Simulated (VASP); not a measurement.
# InS monolayer and its bilayer

Aim: relax InS monolayer, place its levels against the vacuum, then find how two sheets stack and bind.

Main program and level: VASP 6.6.1; PBE with D3(BJ); plane waves and PAW (In, S), in the first sound run; inputs show where later runs differ.

This is a report of a sequence of runs, with most program output left out.

### 1. The starting structure

The cell holds 4 atoms: 2 In and 2 S. Its edges and angles: a = 3.920 Å, b = 3.920 Å, c = 22.000 Å, α = 90.0°, β = 90.0°, γ = 120.0°. Vacuum lies along c.

As a file:

```xyz
4
Lattice="3.9200 0.0000 0.0000 -1.9600 3.3948 0.0000 0.0000 0.0000 22.0000" Properties=species:S:1:pos:R:3
In    0.0000    2.2632    9.5850
In    0.0000    2.2632   12.4150
S     1.9600    1.1316    8.4100
S     1.9600    1.1316   13.5900
```

### 2. Relaxing the monolayer

The sheet's cell relaxes in its plane with the atoms, while the vacuum is kept.

File INCAR:

```
SYSTEM = InS
PREC = Normal
ENCUT = 350
EDIFF = 1E-06
NELM = 120
ISMEAR = 0
SIGMA = 0.03
LREAL = .FALSE.
ALGO = Normal
GGA = PE
IVDW = 12
NBANDS = 15
LORBIT = 11
LWAVE = .FALSE.
LCHARG = .FALSE.
KPAR = 4
IBRION = 2
NSW = 50
ISIF = 3
EDIFFG = -0.015
POTIM = 0.4
IDIPOL = 3
LDIPOL = .TRUE.
DIPOL = 0.5 0.5 0.5
LATTICE_CONSTRAINTS = .TRUE. .TRUE. .FALSE.
```

File POSCAR:

```
InS
1.0
    3.9200000000      0.0000000000      0.0000000000
   -1.9600000000      3.3948195828      0.0000000000
    0.0000000000      0.0000000000     22.0000000000
In S
2 2
Direct
    0.3333333333      0.6666666667      0.4356818182
    0.3333333333      0.6666666667      0.5643181818
    0.6666666667      0.3333333333      0.3822727273
    0.6666666667      0.3333333333      0.6177272727
```

File KPOINTS:

```
Automatic mesh
0
Gamma
9 9 1
0 0 0
```

Potentials, in the order of the species: In and S (PBE family, release 64).

Launch:

```sh
$ mpirun -np 4 vasp_std
```

Elapsed: 27 s, on 4 MPI ranks of Intel Xeon 6975P-C (Granite Rapids), shared host; peak memory 0.81 GiB; 1.7 min of CPU time.

The gap is read on the k-mesh alone, so it is an upper bound where the band edges lie off the mesh. The data set In keeps the semicore shell frozen, which is cheaper and a little less accurate. The run keeps the 12 symmetry operations of its start, so it cannot find a distortion of lower symmetry.

Step by step:

| step | energy less that of the first step (eV) | largest force (eV/Å) | pressure (GPa) | volume (Å³) |
| --- | --- | --- | --- | --- |
| 1 | 0.0000 | 0.2811 | -0.11 | 292.77 |
| 2 | -0.0057 | 0.1071 | -0.13 | 291.70 |
| 3 | -0.0072 | 0.0627 | -0.14 | 290.70 |
| 4 | -0.0083 | 0.0266 | 0.07 | 287.82 |
| 5 | -0.0084 | 0.0327 | 0.02 | 288.57 |
| 6 | -0.0084 | 0.0334 | 0.01 | 288.63 |
| 7 | -0.0085 | 0.0155 | 0.02 | 288.67 |
| 8 | -0.0085 | 0.0199 | 0.02 | 288.70 |
| 9 | -0.0085 | 0.0135 | 0.00 | 288.77 |

| cell as run | before | after | change |
| --- | --- | --- | --- |
| a (Å) | 3.920 | 3.893 | -0.7 % |
| b (Å) | 3.920 | 3.893 | -0.7 % |

The atoms that moved most (Å, along periodic axes as changes of fractional coordinates times the final cell, across vacuum about the mean position):

| atom | dx | dy | dz | length |
| --- | --- | --- | --- | --- |
| In2 | 0.000 | 0.000 | -0.020 | 0.020 |
| In1 | 0.000 | 0.000 | 0.020 | 0.020 |
| S4 | 0.000 | 0.000 | 0.010 | 0.010 |
| S3 | 0.000 | 0.000 | -0.010 | 0.010 |

The relaxed structure:

```
In S
1.0
     3.89314    0.00000    0.00000
    -1.94657    3.37156    0.00000
     0.00000    0.00000   22.00000
In S
2 2
Direct
  0.33333 0.66667 0.43658
  0.33333 0.66667 0.56342
  0.66667 0.33333 0.38180
  0.66667 0.33333 0.61820
```

Numbers from this step:

```yaml
electronic_cycles: 60
electrons: 18
free_energy_toten: -16.25 eV
fermi_energy: -2.974 eV
metallic: no
dipole_moment: 0, 0, 0 e·Å
gap_on_the_k_mesh: 1.853 eV
least_direct_gap_on_the_k_mesh: 1.936 eV
```

The run ended after 9 ionic steps, 0.009 eV below its first step, once forces and stress met EDIFFG = -0.015.

### 3. A second relaxation

The plane waves were chosen for the start cell, so the relaxation is repeated from its end.

Edit INCAR of step 2 so:

```diff
@@ -17,3 +17,3 @@
 IBRION = 2
-NSW = 50
+NSW = 30
 ISIF = 3
```

File POSCAR:

```
InS
1.0
    3.8931376929      0.0000000000      0.0000000000
   -1.9465688465      3.3715561425      0.0000000000
    0.0000000000      0.0000000000     22.0000000000
In S
2 2
Direct
    0.3333333333      0.6666666667      0.4365808122
    0.3333333333      0.6666666667      0.5634191878
    0.6666666667      0.3333333333      0.3818024353
    0.6666666667      0.3333333333      0.6181975647
```

KPOINTS is that of step 2.

Launch:

```sh
$ mpirun -np 4 vasp_std
```

Run time: 7 s. Hardware: 4 MPI ranks; peak memory 0.78 GiB; 26 s of CPU time.

Little changed from the start: no atom moved by 0.005 Å and no cell edge by 0.1 %.

Numbers from this step:

| Item | Value |
| --- | --- |
| electronic cycles | 21 |

The start already met the threshold, so nothing moved.

### 4. Vacuum level and density of states

A static run writes the electrostatic potential without exchange and correlation (LVHAR), which is flat in the vacuum and gives the level to count from. The dipole correction cancels the field that unlike faces would set up across the vacuum.

File INCAR:

```
SYSTEM = InS
PREC = Normal
ENCUT = 350
EDIFF = 1E-06
NELM = 120
ISMEAR = 0
SIGMA = 0.03
LREAL = .FALSE.
ALGO = Fast
GGA = PE
IVDW = 12
NBANDS = 15
LORBIT = 11
LWAVE = .FALSE.
LCHARG = .TRUE.
IDIPOL = 3
LDIPOL = .TRUE.
DIPOL = 0.5 0.5 0.5
LVHAR = .TRUE.
LVACPOTAV = .TRUE.
NEDOS = 1500
LELF = .TRUE.
```

POSCAR is that of step 3.

KPOINTS is that of step 3.

File KPOINTS_OPT:

```
Line mode
14
Line-mode
Reciprocal
  0.00000000   0.00000000   0.00000000 GAMMA
  0.50000000   0.00000000   0.00000000 M

  0.50000000   0.00000000   0.00000000 M
  0.33333333   0.33333333   0.00000000 K

  0.33333333   0.33333333   0.00000000 K
  0.00000000   0.00000000   0.00000000 GAMMA
```

Launch:

```sh
$ mpirun -np 4 vasp_std
```

Run time: 16 s. Hardware: 4 MPI ranks; peak memory 0.61 GiB; 62 s of CPU time.

Numbers from this step:

| Item | Value |
| --- | --- |
| electronic cycles | 22 |
| Fermi energy | -2.990 eV |
| least gap on mesh and path | 1.852 eV |
| least direct gap on mesh and path | 1.936 eV |
| vacuum levels | 3.316, 3.316 eV |
| ionisation potentials of the upper and lower face | 6.438, 6.438 eV |
| electron affinities of the upper and lower face | 4.586, 4.586 eV |

The electronic bands at the labelled points (eV, zero at the valence-band top; v1 is the highest filled band, c1 the lowest empty one):

| point | v4 | v3 | v2 | v1 | c1 | c2 | c3 | c4 |
| --- | --- | --- | --- | --- | --- | --- | --- | --- |
| Γ | -0.71 | -0.65 | -0.65 | -0.08 | 1.85 | 3.29 | 5.61 | 5.61 |
| 0.46 of the way | -1.78 | -1.18 | -1.07 | -0.03 | 2.96 | 3.45 | 5.10 | 5.31 |
| M | -1.68 | -1.57 | -1.53 | -0.82 | 2.42 | 2.76 | 4.50 | 4.94 |
| 0.46 of the way | -2.23 | -1.94 | -1.42 | -0.80 | 2.73 | 3.19 | 4.75 | 5.01 |
| K | -2.90 | -1.76 | -1.34 | -0.89 | 2.71 | 3.53 | 4.22 | 5.32 |
| 0.54 of the way | -1.74 | -1.58 | -1.41 | -0.05 | 3.21 | 3.69 | 4.86 | 5.50 |
| Γ | -0.71 | -0.65 | -0.65 | -0.08 | 1.85 | 3.29 | 5.61 | 5.61 |

Of the projections kept (In, S), the largest for each band there; the rest of the weight can lie on other orbitals:

| point | v4 | v3 | v2 | v1 | c1 | c2 | c3 | c4 |
| --- | --- | --- | --- | --- | --- | --- | --- | --- |
| Γ | S 0.76 | S 0.78 | S 0.78 | S 0.66 | In 0.51 | In 0.80 | In 0.96 | In 0.96 |
| M | S 0.63 | S 0.72 | S 0.67 | In 0.65 | In 0.63 | In 0.70 | In 0.84 | In 0.84 |
| K | S 0.57 | S 0.68 | S 0.77 | In 0.77 | In 0.69 | In 0.67 | In 0.63 | In 0.73 |
| Γ | S 0.76 | S 0.78 | S 0.78 | S 0.66 | In 0.51 | In 0.80 | In 0.96 | In 0.96 |

Zero at the Fermi level. Planar average of the electrostatic potential against height:

height (Å), planar average of the electrostatic potential (eV) and a bar from the least value:
```
      0.0       6.31 ##############################
      0.5       6.31 ##############################
      1.0       6.31 ##############################
      1.5       6.31 ##############################
      2.0       6.31 ##############################
      2.5       6.31 ##############################
      3.0       6.31 ##############################
      3.5       6.31 ##############################
      4.0       6.31 ##############################
      4.5       6.31 ##############################
      5.0       6.31 ##############################
      5.5       6.30 ##############################
      6.0       6.28 ##############################
      6.5       6.20 ##############################
      7.0       5.83 #############################
      7.5       4.13 ##########################
      8.0      -3.48 ###########
      8.5      -9.08 
      9.0      -7.16 ####
      9.5      -6.46 #####
     10.0      -4.67 #########
     10.5       0.09 ##################
     11.0       3.03 ########################
     11.5       0.09 ##################
     12.0      -4.67 #########
     12.5      -6.46 #####
     13.0      -7.16 ####
     13.5      -9.08 
     14.0      -3.48 ###########
     14.5       4.13 ##########################
     15.0       5.83 #############################
     15.5       6.20 ##############################
     16.0       6.28 ##############################
     16.5       6.30 ##############################
     17.0       6.31 ##############################
     17.5       6.31 ##############################
     18.0       6.31 ##############################
     18.5       6.31 ##############################
     19.0       6.31 ##############################
     19.5       6.31 ##############################
     20.0       6.31 ##############################
     20.5       6.31 ##############################
     21.0       6.31 ##############################
     21.5       6.31 ##############################
```

Density of states in the PAW spheres, an atom over height of the layer and energy from the Fermi level.

Ten even steps from '0' (0.00 states/eV) to '9' (1.32 states/eV), each cell a mean:
```
0000
1111
2222
3443
3223
9449
8448
3223
4444
1111
0000
0110
1111
1331
1551
2772
0000
0000
0000
0000
0000
0000
```
Columns: height of the layer (Å) from 8.4 to 13.6 (not evenly spaced); rows upwards: energy from the Fermi level (eV) from -7.9 to 0.5.

Valence density in the ca plane at fractional y = 0.333, with atoms of S within 0.2 Å of it. It is the smooth field of the valence electrons, not physical close to the nuclei.

Ten even steps from '0' (0.0 e/Å³) to '9' (1.1 e/Å³), each cell a mean:
```
00000000000000000013443110000001234421000000
00000000000000000148996210000001489973000000
00000000000000000279478410000002595695100000
00000000000000000289368410000002693595100000
00000000000000000159996310000001489973100000
00000000000000000024553210000001245531000000
00000000000000000001121110000001112110000000
00000000000000000000001111000011110000000000
00000000000000000000001111000011110000000000
00000000000000000001111110000001111100000000
```
Columns run along c (16.0 Å, from fractional 0.05 to 0.77 of the cell), rows up along a (3.9 Å). Atoms in or near the plane, at fractional coordinates: S at (0.38, 0.67), S at (0.62, 0.67).

ELF in the ca plane at fractional y = 0.333, with atoms of S within 0.2 Å of it. It is the smooth field of the valence electrons, not physical close to the nuclei.

Values, 6 rows by 16 columns, each cell a mean:
```
0.00 0.00 0.00 0.00 0.05 0.20 0.68 0.83 0.69 0.22 0.16 0.46 0.81 0.80 0.42 0.12
0.00 0.00 0.00 0.00 0.04 0.43 0.86 0.64 0.71 0.18 0.04 0.52 0.61 0.86 0.66 0.11
0.00 0.00 0.00 0.00 0.00 0.34 0.83 0.75 0.73 0.18 0.06 0.50 0.72 0.87 0.59 0.20
0.00 0.00 0.00 0.00 0.03 0.12 0.53 0.75 0.62 0.30 0.27 0.44 0.75 0.68 0.28 0.03
0.00 0.00 0.00 0.00 0.03 0.01 0.05 0.20 0.42 0.64 0.66 0.55 0.29 0.10 0.02 0.00
0.00 0.00 0.00 0.00 0.03 0.04 0.16 0.37 0.47 0.55 0.57 0.50 0.43 0.26 0.06 0.00
```
Columns run along c (16.0 Å, from fractional 0.05 to 0.77 of the cell), rows up along a (3.9 Å). Atoms in or near the plane, at fractional coordinates: S at (0.38, 0.67), S at (0.62, 0.67).

The map of layer states is cut here 0.5 eV above the Fermi level, so it leaves out the states above that.

The vacuum level lies 6.44 eV above the highest filled level at the upper face; both faces agree, as the slab has next to no dipole.

The program found no field-free point at its default tolerance, but its printed level agrees with the flat part of the planar average.

### 5. The slab in a field, field -0.1

A field across the slab, with the atoms held, gives the electronic response: the dipole changes linearly with the field, and the energy has a linear term from the slab's own dipole and a quadratic one from its polarisability.

File INCAR:

```
SYSTEM = InS
PREC = Normal
ENCUT = 350
EDIFF = 1E-06
NELM = 120
ISMEAR = 0
SIGMA = 0.03
LREAL = .FALSE.
ALGO = Fast
GGA = PE
IVDW = 12
NBANDS = 15
LORBIT = 11
LWAVE = .FALSE.
LCHARG = .FALSE.
KPAR = 4
IDIPOL = 3
LDIPOL = .TRUE.
DIPOL = 0.5 0.5 0.5
EFIELD = -0.1
```

POSCAR is that of step 4.

KPOINTS is that of step 4.

Launch:

```sh
$ mpirun -np 4 vasp_std
```

Elapsed: 9.6 s, on 4 MPI ranks; peak memory 0.78 GiB.

This step gave:

- free energy (TOTEN): -16.26 eV
- Fermi energy: -2.978 eV
- dipole moment: 0, 0, -0.04924 e·Å
- gap on the k-mesh: 1.852 eV

VASP counts the dipole in electrons times Å, so a positive number points the physical dipole along −c. A positive EFIELD is likewise a physical field along −c.

Energy at zero smearing: -16.25507 eV.

### 6. The slab in a field, field 0.1

Edit INCAR of step 5 so:

```diff
@@ -19,2 +19,2 @@
 DIPOL = 0.5 0.5 0.5
-EFIELD = -0.1
+EFIELD = 0.1
```

POSCAR is that of step 5.

KPOINTS is that of step 5.

Launch:

```sh
$ mpirun -np 4 vasp_std
```

Run time: 9.6 s. Hardware: 4 MPI ranks; peak memory 0.78 GiB; 36 s of CPU time.

This step gave:

```
dipole moment : 0, 0, 0.04924 e·Å
```

Energy at zero smearing: -16.25507 eV.

### 7. With spin-orbit coupling

This step: PBE with D3(BJ), spin-orbit coupling; plane waves and PAW (In, S) (VASP 6.6.1).

For heavy elements spin-orbit coupling shifts the highest filled levels.

Edit INCAR of step 6 so:

```diff
@@ -11,4 +11,8 @@
 IVDW = 12
-NBANDS = 15
-LORBIT = 11
+LNONCOLLINEAR = .TRUE.
+MAGMOM = 0 0 0 0 0 0 0 0 0 0 0 0
+NBANDS = 30
+GGA_COMPAT = .FALSE.
+LASPH = .TRUE.
+LSORBIT = .TRUE.
 LWAVE = .FALSE.
@@ -19,2 +23 @@
 DIPOL = 0.5 0.5 0.5
-EFIELD = 0.1
```

POSCAR is that of step 6.

KPOINTS is that of step 6.

KPOINTS_OPT is that of step 4.

Launch:

```sh
$ mpirun -np 4 vasp_ncl
```

The job ended after 1.7 min (4 MPI ranks; peak memory 1.9 GiB; 6.7 min of CPU time).

LASPH is switched on together with spin-orbit coupling, so the change from the scalar run holds both.

This step gave:

- electronic cycles: 23
- free energy (TOTEN): -16.29 eV
- Fermi energy: -2.967 eV
- least gap on mesh and path: 1.856 eV
- least direct gap on mesh and path: 1.938 eV
- dipole moment: 0, 0, 0 e·Å

On-site spin-orbit energy by atom:

| atom | on-site spin-orbit energy (eV) |
| --- | --- |
| In1 | -0.0299 |
| In2 | -0.0299 |
| S3 | -0.0024 |
| S4 | -0.0024 |

The electronic bands at the labelled points (eV, zero at the valence-band top; v1 is the highest filled band, c1 the lowest empty one):

| point | v4 | v3 | v2 | v1 | c1 | c2 | c3 | c4 |
| --- | --- | --- | --- | --- | --- | --- | --- | --- |
| Γ | -0.61 | -0.61 | -0.08 | -0.08 | 1.86 | 1.86 | 3.28 | 3.28 |
| 0.46 of the way | -1.07 | -1.07 | -0.03 | -0.03 | 2.96 | 2.96 | 3.44 | 3.44 |
| M | -1.52 | -1.52 | -0.81 | -0.81 | 2.42 | 2.42 | 2.76 | 2.76 |
| 0.46 of the way | -1.45 | -1.41 | -0.81 | -0.80 | 2.72 | 2.74 | 3.18 | 3.20 |
| K | -1.37 | -1.33 | -0.91 | -0.88 | 2.67 | 2.75 | 3.52 | 3.55 |
| 0.54 of the way | -1.43 | -1.39 | -0.06 | -0.06 | 3.20 | 3.22 | 3.68 | 3.69 |
| Γ | -0.61 | -0.61 | -0.08 | -0.08 | 1.86 | 1.86 | 3.28 | 3.28 |

### 8. A rigid stacking

This step: PBE with D3(BJ); plane waves and PAW (In, S) (VASP 6.6.1).

System of this step: bilayer of InS monolayer. The cell holds 8 atoms: 4 In and 4 S. Its edges and angles: a = 3.893 Å, b = 3.893 Å, c = 30.501 Å, α = 90.0°, β = 90.0°, γ = 120.0°. upper sheet same orientation, shifted by (0.00, 0.00). Vacuum lies along c.

Two rigid sheets are set at a typed distance in several high-symmetry stackings, to find where to start. The upper sheet is shifted or turned in the plane and never flipped over.

File INCAR:

```
SYSTEM = InS
PREC = Normal
ENCUT = 350
EDIFF = 1E-05
NELM = 120
ISMEAR = 0
SIGMA = 0.03
LREAL = .FALSE.
ALGO = Fast
GGA = PE
IVDW = 12
NBANDS = 26
LORBIT = 11
LWAVE = .FALSE.
LCHARG = .FALSE.
KPAR = 4
IDIPOL = 3
LDIPOL = .TRUE.
DIPOL = 0.5 0.5 0.5
```

File POSCAR:

```
InS
1.0
    3.8931376929      0.0000000000      0.0000000000
   -1.9465688465      3.3715561425      0.0000000000
    0.0000000000      0.0000000000     30.5013856936
In S
4 4
Direct
    0.3333333300      0.6666666700      0.3181863400
    0.3333333300      0.6666666700      0.4096721600
    0.3333333300      0.6666666700      0.5903278400
    0.3333333300      0.6666666700      0.6818136600
    0.6666666700      0.3333333300      0.2786758600
    0.6666666700      0.3333333300      0.4491826400
    0.6666666700      0.3333333300      0.5508173600
    0.6666666700      0.3333333300      0.7213241400
```

KPOINTS is that of step 7.

Launch:

```sh
$ mpirun -np 4 vasp_std
```

Run time: 15 s. Hardware: 4 MPI ranks; peak memory 0.95 GiB.

Numbers from this step:

| Item | Value |
| --- | --- |
| electronic cycles | 15 |
| electrons | 36 |
| free energy (TOTEN) | -32.57 eV |
| Fermi energy | -1.019 eV |
| gap on the k-mesh | 1.223 eV |
| least direct gap on the k-mesh | 1.282 eV |

Force by atom:

| atom | x (eV/Å) | y (eV/Å) | z (eV/Å) | size |
| --- | --- | --- | --- | --- |
| In1 | 0.000 | 0.000 | -0.006 | 0.006 |
| In2 | 0.000 | 0.000 | -0.093 | 0.093 |
| In3 | 0.000 | 0.000 | 0.093 | 0.093 |
| In4 | 0.000 | 0.000 | 0.006 | 0.006 |
| S5 | 0.000 | 0.000 | -0.007 | 0.007 |
| S6 | 0.000 | 0.000 | -0.309 | 0.309 |
| S7 | 0.000 | 0.000 | 0.309 | 0.309 |
| S8 | 0.000 | 0.000 | 0.007 | 0.007 |

Energy at zero smearing: -32.56779 eV.

### 9. A rigid stacking

INCAR is that of step 8.

File POSCAR:

```
InS
1.0
    3.8931376929      0.0000000000      0.0000000000
   -1.9465688465      3.3715561425      0.0000000000
    0.0000000000      0.0000000000     30.5013856936
In S
4 4
Direct
    0.3333333300      0.6666666700      0.3181863400
    0.3333333300      0.6666666700      0.4096721600
    0.6666666700      0.3333333300      0.5903278400
    0.6666666700      0.3333333300      0.6818136600
    0.6666666700      0.3333333300      0.2786758600
    0.6666666700      0.3333333300      0.4491826400
    0.0000000000      1.0000000000      0.5508173600
    0.0000000000      1.0000000000      0.7213241400
```

KPOINTS is that of step 8.

Launch:

```sh
$ mpirun -np 4 vasp_std
```

Run time: 12 s. Hardware: 4 MPI ranks; peak memory 0.96 GiB.

Energy at zero smearing: -32.73045 eV.

### 10. A rigid stacking

INCAR is that of step 9.

Edit POSCAR of step 9 so:

```diff
@@ -14,3 +14,3 @@
     0.6666666700      0.3333333300      0.4491826400
-    0.0000000000      1.0000000000      0.5508173600
-    0.0000000000      1.0000000000      0.7213241400
+    0.3333333300      0.6666666700      0.5508173600
+    0.3333333300      0.6666666700      0.7213241400
```

KPOINTS is that of step 9.

Launch:

```sh
$ mpirun -np 4 vasp_std
```

Elapsed: 11 s, on 4 MPI ranks; peak memory 0.94 GiB.

Energy at zero smearing: -32.73029 eV.

### 11. A rigid stacking

INCAR is that of step 10.

File POSCAR:

```
InS
1.0
    3.8931376929      0.0000000000      0.0000000000
   -1.9465688465      3.3715561425      0.0000000000
    0.0000000000      0.0000000000     30.5013856936
In S
4 4
Direct
    0.3333333300      0.6666666700      0.3181863400
    0.3333333300      0.6666666700      0.4096721600
    0.0000000000      1.0000000000      0.5903278400
    0.0000000000      1.0000000000      0.6818136600
    0.6666666700      0.3333333300      0.2786758600
    0.6666666700      0.3333333300      0.4491826400
    0.6666666700      0.3333333300      0.5508173600
    0.6666666700      0.3333333300      0.7213241400
```

KPOINTS is that of step 10.

Launch:

```sh
$ mpirun -np 4 vasp_std
```

Run time: 12 s. Hardware: 4 MPI ranks; peak memory 0.95 GiB.

Energy at zero smearing: -32.57099 eV.

### 12. A rigid stacking

INCAR is that of step 11.

File POSCAR:

```
InS
1.0
    3.8931376929      0.0000000000      0.0000000000
   -1.9465688465      3.3715561425      0.0000000000
    0.0000000000      0.0000000000     30.5013856936
In S
4 4
Direct
    0.3333333300      0.6666666700      0.3181863400
    0.3333333300      0.6666666700      0.4096721600
    0.3333333300      0.6666666700      0.5903278400
    0.3333333300      0.6666666700      0.6818136600
    0.6666666700      0.3333333300      0.2786758600
    0.6666666700      0.3333333300      0.4491826400
    1.0000000000      0.0000000000      0.5508173600
    1.0000000000      0.0000000000      0.7213241400
```

KPOINTS is that of step 11.

Launch:

```sh
$ mpirun -np 4 vasp_std
```

Wall time 12 s (4 MPI ranks); peak memory 0.94 GiB; 46 s of CPU time.

Energy at zero smearing: -32.72792 eV.

[end of part 1 of 2]

[Lines on the potential files, build, host, timing and source positions are cut from VASP's logs without a mark.]

[Logs are printed without paths, hosts, clocks, repeated set-up lines and the standing remarks that a program may print on its own settings, such as how far it seeks lower states.]

[Hosts, paths, dates, database ids (printed as entryN), source tags and the programs' standing remarks are cut or masked in the printed files.]

[Runs that stopped without an error message from VASP are left out.]

[In band tables of VASP the shares of atoms and orbitals are scaled to a sum of 1 inside the atoms' spheres.]
